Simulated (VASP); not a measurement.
# From one sheet to two: 1T-HfS2 monolayer, part 7 of 9

Aim: relax 1T-HfS2 monolayer, place its levels against the vacuum, then find how two sheets stack and bind.

VASP 6.6.1, plane waves and PAW; the level of theory is named at each step.

So far. Step 10 (A rigid stacking): Energy at zero smearing: -132.15513 eV.

### Step 11. A rigid stacking

Level of this step: r2SCAN with rVV10; plane waves and PAW (Hf, S) (VASP).

Contents of INCAR:

```
SYSTEM = HfS2
PREC = Normal
ENCUT = 350
EDIFF = 1E-05
NELM = 120
ISMEAR = 0
SIGMA = 0.03
LREAL = .FALSE.
ALGO = Normal
METAGGA = R2SCAN
LUSE_VDW = .TRUE.
IVDW_NL = 2
BPARAM = 11.95
CPARAM = 0.0093
LASPH = .TRUE.
NBANDS = 22
LORBIT = 11
LWAVE = .FALSE.
LCHARG = .FALSE.
KPAR = 4
IDIPOL = 3
LDIPOL = .TRUE.
DIPOL = 0.5 0.5 0.5
```

Contents of POSCAR:

```
HfS2
1.0
    3.6158916081      0.0000000000      0.0000000000
   -1.8079458040      3.1314539899      0.0000000000
    0.0000000000      0.0000000000     25.8354922768
Hf S
2 4
Direct
    0.0000000000      0.0000000000      0.3845048900
    0.0000000000      0.0000000000      0.6154951100
    0.3333333300      0.6666666700      0.3290047600
    0.6666666700      0.3333333300      0.4400050100
    0.6666666700      0.3333333300      0.5599949900
    0.3333333300      0.6666666700      0.6709952400
```

Contents of KPOINTS:

```
Automatic mesh
0
Gamma
12 12 1
0 0 0
```

The projector-augmented-wave data sets are Hf and S (PBE family, release 64).

Launch:

```
$ mpirun -np 4 vasp_std
```

What it wrote:

```text
[... set-up lines as in an earlier step ...]
 entering main loop
       N       E                     dE             d eps       ncg     rms          rms(c)
Total rVV10 correction in eV:      0.9025726    43.7812889
Total rVV10 correction in eV:      0.9025726    43.7812889
Total rVV10 correction in eV:      0.9025726    43.7812889
Total rVV10 correction in eV:      0.9025726    43.7812889
DAV:   1     0.100471415715E+03    0.10047E+03   -0.94714E+03   836   0.822E+02
DAV:   2    -0.112945736694E+03   -0.21342E+03   -0.20538E+03  1270   0.188E+02
DAV:   3    -0.138029261326E+03   -0.25084E+02   -0.24821E+02  1052   0.753E+01
DAV:   4    -0.138759156620E+03   -0.72990E+00   -0.72720E+00  1136   0.150E+01
DAV:   5    -0.138784364557E+03   -0.25208E-01   -0.25197E-01  1122   0.267E+00    0.206E+01
Total rVV10 correction in eV:      0.9281186    43.7825727
Total rVV10 correction in eV:      0.9281186    43.7825727
Total rVV10 correction in eV:      0.9281186    43.7825727
Total rVV10 correction in eV:      0.9281186    43.7825727
[...]
Total rVV10 correction in eV:      0.9512181    43.7813114
DAV:  19    -0.132036722692E+03   -0.20110E-04   -0.25400E-06   548   0.113E-02    0.108E-03
Total rVV10 correction in eV:      0.9512044    43.7813316
Total rVV10 correction in eV:      0.9512044    43.7813316
Total rVV10 correction in eV:      0.9512044    43.7813316
Total rVV10 correction in eV:      0.9512044    43.7813316
DAV:  20    -0.132036737295E+03   -0.14603E-04   -0.16538E-06   552   0.751E-03    0.745E-04
Total rVV10 correction in eV:      0.9512047    43.7813163
Total rVV10 correction in eV:      0.9512047    43.7813163
Total rVV10 correction in eV:      0.9512047    43.7813163
Total rVV10 correction in eV:      0.9512047    43.7813163
DAV:  21    -0.132036746870E+03   -0.95744E-05   -0.83153E-07   490   0.633E-03
Total rVV10 correction in eV:      0.9512051    43.7812988
Total rVV10 correction in eV:      0.9512051    43.7812988
Total rVV10 correction in eV:      0.9512051    43.7812988
Total rVV10 correction in eV:      0.9512051    43.7812988
Total rVV10 correction in eV:      0.9512048    43.7813095
Total rVV10 correction in eV:      0.9512048    43.7813095
Total rVV10 correction in eV:      0.9512048    43.7813095
Total rVV10 correction in eV:      0.9512048    43.7813095
   1 F= -.13203675E+03 E0= -.13203675E+03  d E =-.139110E-13
```

Run time: 95 s. Hardware: 4 MPI ranks of Intel Xeon Platinum 8488C (Sapphire Rapids), shared host; peak memory 1.5 GiB; 6.3 min of CPU time.

OUTCAR, selected parts (step 11):

```text
  Total       -0.0982157     -0.0982157      1.1935522     -0.0000000     -0.0000000     -0.0000000
  in kB       -0.5379146     -0.5379146      6.5369298     -0.0000000     -0.0000000     -0.0000000
  external PRESSURE =       1.8203669 kB  Pullay stress =       0.0000000 kB

 POSITION                                       TOTAL-FORCE (eV/Angst)
 -----------------------------------------------------------------------------------
      0.00000      0.00000      9.93387        -0.000000      0.000000     -0.023507
      0.00000      0.00000     15.90162        -0.000000      0.000000      0.023507
     -0.00000      2.08764      8.50000         0.000000     -0.000000     -0.012495
      1.80795      1.04382     11.36775        -0.000000      0.000000     -0.323039
      1.80795      1.04382     14.46775        -0.000000      0.000000      0.323039
     -0.00000      2.08764     17.33549         0.000000     -0.000000      0.012495
 -----------------------------------------------------------------------------------
    total drift:                                0.000002     -0.000001      0.000000

  FREE ENERGIE OF THE ION-ELECTRON SYSTEM (eV)
  ---------------------------------------------------
  free  energy   TOTEN  =      -132.0367468698 eV

  energy  without entropy=     -132.0367468698  energy(sigma->0) =     -132.03674687

[... 2 parts as in an earlier step ...]

[... 1 further part left out ...]
[key lines of the parts left out:]
E-fermi :  -2.0714
```

Energy at zero smearing: -132.03675 eV.

### Step 12. A rigid stacking

INCAR is that of step 11.

Contents of POSCAR:

```
HfS2
1.0
    3.6158916081      0.0000000000      0.0000000000
   -1.8079458040      3.1314539899      0.0000000000
    0.0000000000      0.0000000000     25.8354922768
Hf S
2 4
Direct
    0.0000000000      0.0000000000      0.3845048900
    0.3333333300      0.6666666700      0.6154951100
    0.3333333300      0.6666666700      0.3290047600
    0.6666666700      0.3333333300      0.4400050100
    0.0000000000      1.0000000000      0.5599949900
    0.6666666700      0.3333333300      0.6709952400
```

KPOINTS is that of step 11.

Launch:

```
$ mpirun -np 4 vasp_std
```

What it wrote:

```text
[... set-up lines as in an earlier step ...]
 entering main loop
       N       E                     dE             d eps       ncg     rms          rms(c)
Total rVV10 correction in eV:      0.9017282    43.7812792
Total rVV10 correction in eV:      0.9017282    43.7812792
Total rVV10 correction in eV:      0.9017282    43.7812792
Total rVV10 correction in eV:      0.9017282    43.7812792
DAV:   1     0.994085121294E+02    0.99409E+02   -0.94733E+03   836   0.823E+02
DAV:   2    -0.113268969571E+03   -0.21268E+03   -0.20665E+03  1306   0.189E+02
DAV:   3    -0.138140887708E+03   -0.24872E+02   -0.24675E+02  1042   0.747E+01
DAV:   4    -0.138841381444E+03   -0.70049E+00   -0.69794E+00  1098   0.149E+01
DAV:   5    -0.138866570002E+03   -0.25189E-01   -0.25175E-01  1130   0.270E+00    0.205E+01
Total rVV10 correction in eV:      0.9267281    43.7826546
Total rVV10 correction in eV:      0.9267281    43.7826546
Total rVV10 correction in eV:      0.9267281    43.7826546
Total rVV10 correction in eV:      0.9267281    43.7826546
[...]
Total rVV10 correction in eV:      0.9477051    43.7812664
DAV:  18    -0.132164711417E+03   -0.23925E-03   -0.69931E-05   888   0.375E-02    0.115E-02
Total rVV10 correction in eV:      0.9476939    43.7812676
Total rVV10 correction in eV:      0.9476939    43.7812676
Total rVV10 correction in eV:      0.9476939    43.7812676
Total rVV10 correction in eV:      0.9476939    43.7812676
DAV:  19    -0.132164721678E+03   -0.10261E-04   -0.26847E-06   586   0.110E-02    0.956E-03
Total rVV10 correction in eV:      0.9476933    43.7812679
Total rVV10 correction in eV:      0.9476933    43.7812679
Total rVV10 correction in eV:      0.9476933    43.7812679
Total rVV10 correction in eV:      0.9476933    43.7812679
DAV:  20    -0.132164726474E+03   -0.47966E-05   -0.48062E-07   436   0.585E-03
Total rVV10 correction in eV:      0.9476395    43.7812890
Total rVV10 correction in eV:      0.9476395    43.7812890
Total rVV10 correction in eV:      0.9476395    43.7812890
Total rVV10 correction in eV:      0.9476395    43.7812890
Total rVV10 correction in eV:      0.9476662    43.7812754
Total rVV10 correction in eV:      0.9476662    43.7812754
Total rVV10 correction in eV:      0.9476662    43.7812754
Total rVV10 correction in eV:      0.9476662    43.7812754
   1 F= -.13216473E+03 E0= -.13216473E+03  d E =-.854096E-14
```

It took 92 s on 4 MPI ranks; peak memory 1.5 GiB.

OUTCAR, selected parts (step 12):

```text
  Total        0.0466132      0.0466132      0.0126955      0.0000000      0.0000000      0.0000000
  in kB        0.2552943      0.2552943      0.0695317      0.0000000      0.0000000      0.0000000
  external PRESSURE =       0.1933734 kB  Pullay stress =       0.0000000 kB

 POSITION                                       TOTAL-FORCE (eV/Angst)
 -----------------------------------------------------------------------------------
      0.00000      0.00000      9.93387        -0.000000     -0.000000     -0.002358
     -0.00000      2.08764     15.90162        -0.000000     -0.000000     -0.003379
     -0.00000      2.08764      8.50000         0.000000     -0.000000     -0.010952
      1.80795      1.04382     11.36775        -0.000000      0.000000      0.014250
      0.00000      0.00000     14.46775        -0.000000     -0.000000     -0.013007
      1.80795      1.04382     17.33549        -0.000000     -0.000000      0.015447
 -----------------------------------------------------------------------------------
    total drift:                               -0.000010      0.000007      0.000428

  FREE ENERGIE OF THE ION-ELECTRON SYSTEM (eV)
  ---------------------------------------------------
  free  energy   TOTEN  =      -132.1647264742 eV

  energy  without entropy=     -132.1647264742  energy(sigma->0) =     -132.16472647

[... 2 parts as in an earlier step ...]

[... 1 further part left out ...]
[key lines of the parts left out:]
E-fermi :  -2.0885
```

Energy at zero smearing: -132.16473 eV.

(Continued in part 8 of 9.)

[Lines on the potential files, build, host, timing and source positions are cut from VASP's logs without a mark.]

[Logs are printed without paths, hosts, clocks, repeated set-up lines and the standing remarks that a program may print on its own settings, such as how far it seeks lower states.]

[Hosts, paths, dates, database ids (printed as entryN), source tags and the programs' standing remarks are cut or masked in the printed files.]

[Runs that stopped without an error message from VASP are left out.]

[In band tables of VASP the shares of atoms and orbitals are scaled to a sum of 1 inside the atoms' spheres.]
